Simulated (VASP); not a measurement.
# ScPt3 (Pmm2) in VASP: single point with PBEsol

Aim: the single point of ScPt3 with PBEsol.

Program: VASP 6.6.1. These are calculated values, not measurements. Logs are shortened: lines on timing, memory, paths and dates and some standing lists are left out, and cuts for length are marked.

### Step 1. The cell of the first run

Symmetry: Pmm2, No. 25, orthorhombic system. Conventional cell: a = 3.951 Å, b = 3.951 Å, c = 3.951 Å, α = 90.00°, β = 90.00°, γ = 90.00°. Sc (site symmetry mm2) has 12 Pt at 2.66 to 2.94 Å within 3.5 Å. Pt (site symmetry mm2) has 4 Sc at 2.79 Å and 8 Pt at 2.79 to 2.80 Å within 3.7 Å. Within 3.5 Å of Pt (site symmetry mm2) lie 4 Sc at 2.66 to 2.94 Å and 8 Pt at 2.66 to 2.94 Å. Pt (site symmetry mm2) has 8 Pt at 2.66 to 2.94 Å and 4 Sc at 2.79 Å within 3.5 Å.

### Step 2. Single point, PBEsol (atom 3 (Pt) moved 0.2 Å along y)

The input, INCAR:

```
SYSTEM = ScPt3
PREC = Accurate
ENCUT = 520
EDIFF = 1E-6
ISMEAR = 0
SIGMA = 0.05
LREAL = .False.
LASPH = .True.
NELM = 60
ALGO = Fast
ISIF = 2
LWAVE = .False.
LCHARG = .False.
GGA = PS
NBANDS = 28
```

The input, KPOINTS:

```
Automatic mesh
0
Gamma
  8 8 8
  0 0 0
```

The input, POSCAR:

```
ScPt3
1.0
    3.9514806489      0.0000000000      0.0000000000
    0.0000000000      3.9514806489      0.0000000000
    0.0000000000      0.0000000000      3.9514806489
Sc Pt
1 3
Direct
    0.0000000000      0.0000000000      0.0000000000
    0.0000000000      0.5000000000      0.5000000000
    0.5000000000      0.5506139389      0.0000000000
    0.5000000000      0.0000000000      0.5000000000
```

Potentials or basis: VASP PAW PBE potentials, release 64 (Sc_sv, Pt).

Command:

```bash
> cat potpaw_PBE.64/Sc_sv/POTCAR potpaw_PBE.64/Pt/POTCAR > POTCAR
> mpirun -np 1 vasp_std > vasp.out
```

OUTCAR:

```text
SYSTEM = ScPt3
   PREC = Accurate
   ENCUT = 520
   EDIFF = 1E-6
   ISMEAR = 0
   LREAL = .False.
   LASPH = .True.
   NELM = 60
   ISIF = 2
   GGA = PS

 ion  position               nearest neighbor table
   1  0.000  0.000  0.000-   3 2.66   3 2.66   4 2.79   2 2.79   4 2.79   2 2.79   2 2.79   2 2.79
                             4 2.79   4 2.79   3 2.94   3 2.94
   2  0.000  0.500  0.500-   1 2.79   4 2.79   1 2.79   1 2.79   4 2.79   1 2.79   4 2.79   4 2.79
                             3 2.80   3 2.80   3 2.80   3 2.80
   3  0.500  0.551  0.000-   1 2.66   4 2.66   4 2.66   1 2.66   2 2.80   2 2.80   2 2.80   2 2.80
                             1 2.94   4 2.94   4 2.94   1 2.94
   4  0.500  0.000  0.500-   3 2.66   3 2.66   1 2.79   1 2.79   2 2.79   2 2.79   1 2.79   2 2.79
                             1 2.79   2 2.79   3 2.94   3 2.94

  LATTYP: Found a simple cubic cell.
 ALAT       =     3.9514806489

  Lattice vectors:

 A1 = (   3.9514806489,   0.0000000000,   0.0000000000)
 A2 = (   0.0000000000,   3.9514806489,   0.0000000000)
 A3 = (   0.0000000000,   0.0000000000,   3.9514806489)

Analysis of symmetry for initial positions (statically):
=====================================================================
 Subroutine PRICEL returns:
 Original cell was already a primitive cell.

 Routine SETGRP: Setting up the symmetry group for a
 simple cubic supercell.

 Subroutine GETGRP returns: Found  4 space group operations
 (whereof  4 operations were pure point group operations)
 out of a pool of 48 trial point group operations.

The static configuration has the point symmetry C_2v.

Analysis of symmetry for dynamics (positions and initial velocities):
=====================================================================
 Subroutine PRICEL returns:
 Original cell was already a primitive cell.

 Routine SETGRP: Setting up the symmetry group for a
 simple cubic supercell.

 Subroutine GETGRP returns: Found  4 space group operations
 (whereof  4 operations were pure point group operations)
 out of a pool of 48 trial point group operations.

The dynamic configuration has the point symmetry C_2v.

 Subroutine INISYM returns: Found  4 space group operations
 (whereof  4 operations are pure point group operations),
 and found     1 'primitive' translations

----------------------------------------------------------------------------------------

                                     Primitive cell

  volume of cell :      61.6992

  direct lattice vectors                    reciprocal lattice vectors
     3.951480649  0.000000000  0.000000000     0.253069694  0.000000000  0.000000000
     0.000000000  3.951480649  0.000000000     0.000000000  0.253069694  0.000000000
     0.000000000  0.000000000  3.951480649     0.000000000  0.000000000  0.253069694

  length of vectors
     3.951480649  3.951480649  3.951480649     0.253069694  0.253069694  0.253069694

  position of ions in fractional coordinates (direct lattice)
     0.000000000  0.000000000  0.000000000
     0.000000000  0.500000000  0.500000000
     0.500000000  0.550613939  0.000000000
     0.500000000  0.000000000  0.500000000

  ion indices of the primitive-cell ions
   primitive index   ion index
                 1           1
                 2           2
                 3           3
                 4           4

----------------------------------------------------------------------------------------

 KPOINTS: Automatic mesh

Automatic generation of k-mesh.
 Grid dimensions read from file:
 generate k-points for:    8    8    8

 Generating k-lattice:

  Cartesian coordinates                     Fractional coordinates (reciprocal lattice)
     0.031633712  0.000000000  0.000000000     0.125000000  0.000000000  0.000000000
     0.000000000  0.031633712  0.000000000     0.000000000  0.125000000  0.000000000
     0.000000000  0.000000000  0.031633712     0.000000000  0.000000000  0.125000000

  Length of vectors
     0.031633712  0.031633712  0.031633712

  Shift w.r.t. Gamma in fractional coordinates (k-lattice)
     0.000000000  0.000000000  0.000000000

 Subroutine IBZKPT returns following result:
 ===========================================

 Found    125 irreducible k-points:

 Following reciprocal coordinates:
            Coordinates               Weight
  0.000000  0.000000  0.000000      1.000000
  0.125000  0.000000  0.000000      2.000000
  0.000000  0.125000  0.000000      2.000000
  0.000000  0.000000  0.125000      2.000000
  0.250000  0.000000  0.000000      2.000000
  0.000000  0.250000  0.000000      2.000000
[... 16 lines left out ...]
  0.375000  0.125000  0.000000      4.000000
  0.000000  0.375000  0.125000      4.000000
 [... further k-points ...]
   k-points           NKPTS =    125   k-points in BZ     NKDIM =    125   number of bands    NBANDS=     28
   number of dos      NEDOS =    301   number of ions     NIONS =      4
   total plane-waves  NPLWV =  27000
   dimension x,y,z NGX =    30 NGY =   30 NGZ =   30
   dimension x,y,z NGXF=    60 NGYF=   60 NGZF=   60
   ions per type =               1   3
   NGX,Y,Z   is equivalent  to a cutoff of  12.62, 12.62, 12.62 a.u.
   NGXF,Y,Z  is equivalent  to a cutoff of  25.24, 25.24, 25.24 a.u.
 SYSTEM =  ScPt3
   PREC   = accura    normal or accurate (medium, high low for compatibility)
   ISTART =      0    job   : 0-new  1-cont  2-samecut
   ICHARG =      2    charge: 1-file 2-atom 10-const
   ISPIN  =      1    spin polarized calculation?
   LNONCOLLINEAR =      F non collinear calculations
   LSORBIT =      F    spin-orbit coupling
   LASPH  =      T    aspherical Exc in radial PAW
   ENCUT  =  520.0 eV  38.22 Ry    6.18 a.u.   7.35  7.35  7.35*2*pi/ulx,y,z
   NELM   =     60;   NELMIN=  2; NELMDL= -5     # of ELM steps
   EDIFF  = 0.1E-05   stopping-criterion for ELM
   LREAL  =      F    real-space projection
   EDIFFG = 0.1E-04   stopping-criterion for IOM
   NSW    =      0    number of steps for IOM
   IBRION =     -1    ionic relax: 0-MD 1-quasi-New 2-CG
   NFREE  =      0    steps in history (QN), initial steepest desc. (CG)
   ISIF   =      2    stress and relaxation
   ISYM   =      2    0-nonsym 1-usesym 2-fastsym
   POTIM  = 0.5000    time-step for ionic-motion
   TEBEG  =    0.0;   TEEND  =   0.0 temperature during run
   PSTRESS=    0.0 pullay stress
   NELECT =      41.0000    total number of electrons
   NUPDOWN=      -1.0000    fix difference up-down
   EMIN   =  10.00;   EMAX   =-10.00  energy-range for DOS
   EFERMI =   0.00;   METHOD = LEGACY
   ISMEAR =     0;   SIGMA  =   0.05  broadening in eV -4-tet -1-fermi 0-gaus
   EFERMI_NEDOS =   21; number of points for ismear=-14 and -15
   IALGO  =     68    algorithm
   IMIX   =      4    mixing-type and parameters
     AMIX     =   0.40;   BMIX     =  1.00
     AMIX_MAG =   1.60;   BMIX_MAG =  1.00
  volume/ion in A,a.u.               =      15.42       104.09
  Fermi-wavevector in a.u.,A,eV,Ry     =   1.428597  2.699656 27.767968  2.040888
  Thomas-Fermi vector in A             =   2.548641
   LORBIT       =      0    0 simple, 1 ext, 2 COOP (PROOUT), +10 PAW based schemes
   GGA     = PS    functional components
   LHFCALC =     F    Hartree Fock is set to
   AEXX    =    0.0000 exact exchange contribution
   IVDW    =     0    specifies the selected vdW correction
   LEPSILON=     F    determine dielectric tensor
   LRPA    =     F    only Hartree local field effects (RPA)
 non-spin polarized calculation
 RMM-DIIS sequential band-by-band and
 Gauss-broadening in eV      SIGMA  =   0.05
  energy-cutoff  :      520.00
  volume of cell :       61.70
 maximum number of plane-waves:      1682
 NGX is ok and might be reduce to    30
   NGX = 15   NGY = 15   NGZ = 15

 number of electron      41.0000010 magnetization

 Free energy of the ion-electron system (eV)
  ---------------------------------------------------
  ext. energy  EPLUGINS =         0.00000000
  ---------------------------------------------------
  free energy    TOTEN  =       -31.50182414 eV

  energy without entropy =      -31.49698082  energy(sigma->0) =      -31.49940248

 E-fermi :   9.6361     XC(G=0): -13.1369

 val. band max:        9.6341468473   @ k =   0.1250   0.0000   0.0000
 cond. band min:       9.6410681183   @ k =   0.1250   0.1250   0.3750
 fundamental gap:      0.0069212709
 Fermi energy:         9.6360799515

 k-point     1 :       0.0000    0.0000    0.0000
  band No.  band energies     occupation
      1     -39.0023      2.00000
      2     -17.7768      2.00000
      3     -17.7685      2.00000
      4     -17.7655      2.00000
      5       0.4505      2.00000
      6       3.2555      2.00000
[... 20 lines left out ...]
     27      14.1868      0.00000
     28      14.1960      0.00000

 k-point     2 :       0.1250    0.0000    0.0000
  band No.  band energies     occupation
      1     -39.0017      2.00000
      2     -17.7859      2.00000
      3     -17.7697      2.00000
      4     -17.7669      2.00000
      5       0.6531      2.00000
      6       3.3781      2.00000
[... 20 lines left out ...]
     27      14.4778      0.00000
     28      14.5292      0.00000

 k-point     3 :       0.0000    0.1250    0.0000
  band No.  band energies     occupation
      1     -39.0017      2.00000
      2     -17.7781      2.00000
      3     -17.7777      2.00000
      4     -17.7669      2.00000
      5       0.6534      2.00000
      6       3.3784      2.00000
[... 20 lines left out ...]
     27      14.4745      0.00000
     28      14.5170      0.00000

 k-point     4 :       0.0000    0.0000    0.1250
  band No.  band energies     occupation
      1     -39.0017      2.00000
      2     -17.7782      2.00000
      3     -17.7748      2.00000
      4     -17.7699      2.00000
      5       0.6543      2.00000
      6       3.3645      2.00000
[... 20 lines left out ...]
     27      14.5392      0.00000
     28      14.5886      0.00000

 k-point     5 :       0.2500    0.0000    0.0000
  band No.  band energies     occupation
      1     -39.0003      2.00000
      2     -17.8078      2.00000
      3     -17.7723      2.00000
      4     -17.7703      2.00000
      5       1.2302      2.00000
      6       3.6991      2.00000
[... 20 lines left out ...]
     27      15.6323      0.00000
     28      15.6752      0.00000

 k-point     6 :       0.0000    0.2500    0.0000
  band No.  band energies     occupation
      1     -39.0003      2.00000
      2     -17.7996      2.00000
      3     -17.7812      2.00000
      4     -17.7701      2.00000
      5       1.2323      2.00000
      6       3.6899      2.00000
[... 463 lines left out ...]
      5       1.4106      2.00000
      6       3.8008      2.00000
[... 20 lines left out ...]
     27      15.1557      0.00000
     28      16.2141      0.00000

 k-point    22 :       0.0000    0.1250    0.2500
  band No.  band energies     occupation
      1     -38.9999      2.00000
      2     -17.7976      2.00000
      3     -17.7827      2.00000
      4     -17.7792      2.00000
      5       1.4141      2.00000
      6       3.7805      2.00000
[... 20 lines left out ...]
     27      15.1943      0.00000
     28      16.1829      0.00000

 k-point    23 :       0.3750    0.1250    0.0000
  band No.  band energies     occupation
      1     -38.9986      2.00000
      2     -17.8278      2.00000
      3     -17.7807      2.00000
      4     -17.7748      2.00000
      5       2.2037      2.00000
      6       4.0095      2.00000
[... 20 lines left out ...]
     27      15.7995      0.00000
     28      17.0251      0.00000

 k-point    24 :       0.0000    0.3750    0.1250
  band No.  band energies     occupation
      1     -38.9986      2.00000
      2     -17.8197      2.00000
      3     -17.7856      2.00000
      4     -17.7791      2.00000
      5       2.2158      2.00000
      6       4.0054      2.00000
[... 20 lines left out ...]
     27      15.8530      0.00000
     28      17.0499      0.00000

 [... further k-points ...]
[... 5 lines left out ...]
  --------------------------------------------------------------------------------------
  -------------------------------------------------------------------------------------
  Total        0.6943005      0.9651287      1.2667782      0.0000000      0.0000000      0.0000000
  in kB       18.0292832     25.0620292     32.8951286      0.0000000      0.0000000      0.0000000
  external PRESSURE =      25.3288137 kB  Pullay stress =       0.0000000 kB

 VOLUME and BASIS-vectors are now :
 -----------------------------------------------------------------------------
  energy-cutoff  :      520.00
  volume of cell :       61.70
      direct lattice vectors                 reciprocal lattice vectors
     3.951480649  0.000000000  0.000000000     0.253069694  0.000000000  0.000000000
     0.000000000  3.951480649  0.000000000     0.000000000  0.253069694  0.000000000
     0.000000000  0.000000000  3.951480649     0.000000000  0.000000000  0.253069694

 POSITION                                       TOTAL-FORCE (eV/Angst)
 -----------------------------------------------------------------------------------
      0.00000      0.00000      0.00000         0.000000      0.808738      0.000000
      0.00000      1.97574      1.97574         0.000000      0.080274      0.000000
      1.97574      2.17574      0.00000         0.000000     -2.191258      0.000000
      1.97574      0.00000      1.97574         0.000000      1.302246      0.000000
 -----------------------------------------------------------------------------------
    total drift:                                0.000000     -0.000462     -0.000000

  FREE ENERGIE OF THE ION-ELECTRON SYSTEM (eV)
  ---------------------------------------------------
  free  energy   TOTEN  =       -31.5018241411 eV

  energy  without entropy=      -31.4969808180  energy(sigma->0) =      -31.49940248
```

Run time: 4.7 min. Hardware: 1 thread of Intel Xeon 8259CL, shared host; peak memory 0.31 GiB.

What came out:

| Quantity | Value |
| --- | --- |
| Free energy | -31.5018 eV |
| Pressure | 2.5 GPa |
| Largest force | 2.191 eV/Å |
| Band gap on the k mesh | zero (an odd number of electrons rules out a gap without spin polarisation) |

Forces in eV/Å, atoms in the order of the input:
```
Sc   0.000  0.809  0.000
Pt   0.000  0.080  0.000
Pt   0.000 -2.191  0.000
Pt   0.000  1.302  0.000
```

Caveat: the cell differs from its parent crystal (atom 3 (Pt) moved 0.2 Å along y); the PAW data sets were made with another functional, which shifts forces and pressure a little; spin-orbit coupling is left out, which moves the levels of the heavy elements.
